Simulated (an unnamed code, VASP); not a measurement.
**RhN: VASP and the unnamed code over several settings**

```xyz
4
Lattice="2.9628 0.0000 0.0000 -1.4814 2.5659 0.0000 0.0000 0.0000 5.7831" Properties=species:S:1:pos:R:3 pbc="T T T"
Rh    0.0000    0.0000    0.0000
Rh    0.0000    0.0000    2.8916
N     1.4814    0.8553    1.4458
N     1.4814    0.8553    4.3374
```

The cell comes from a database or a generator and needn't be the stable form of this composition.

Single points on this cell with VASP 6.6.1 and the unnamed code. Each row is one pair of runs. Alike in all rows: k mesh: 7 × 7 × 4; smearing: gaussian, width 0.05 eV; VASP's potentials, cutoff: VASP PAW PBE potentials, release 64 (Rh_pv, N), 520 eV; the unnamed code's potentials, cutoff: unnamed-code PAW, 420 eV.

| level | spin | gap on the k mesh at the Fermi level (eV), VASP | gap on the k mesh at the Fermi level (eV), the unnamed code | pressure (GPa), VASP | pressure (GPa), the unnamed code | largest component of the traceless stress (GPa), VASP | largest component of the traceless stress (GPa), the unnamed code |
| --- | --- | --- | --- | --- | --- | --- | --- |
| PBE+U (Rh d U = 7 eV) | collinear, antiferromagnetic start | none | none | -1.7 | -1.9 | 5.31 | 0.33 |
| PBE+U (Rh d U = 7 eV) | collinear, ferrimagnetic start | none | none | -1.7 | -1.9 | 5.31 | 0.33 |
| PBE+U (Rh d U = 2 eV) | collinear, antiferromagnetic start | none | none | -13.8 | -11.6 | 1.49 | 0.73 |

Pressure (GPa): the two programs differ by at most 2.17; largest component of the traceless stress (GPa): the two programs differ by at most 4.987.

A gap of «none» marks a metal or a gap that the smearing closes.

In some rows the two programs ended in different magnetic states.

Caveats: the magnetic or orbital state may not be the lowest (unnamed code); the pressure holds a Pulay correction of +0.5 GPa for the finite cutoff (unnamed code); the starting moments weren't kept (unnamed code).

Wall times: PBE+U single point in the unnamed code (3 runs), 54 to 60 s each on 2 threads of Arm Neoverse V2. Each time covers all that its run computed. The hosts were shared, and the unnamed code was a development build.
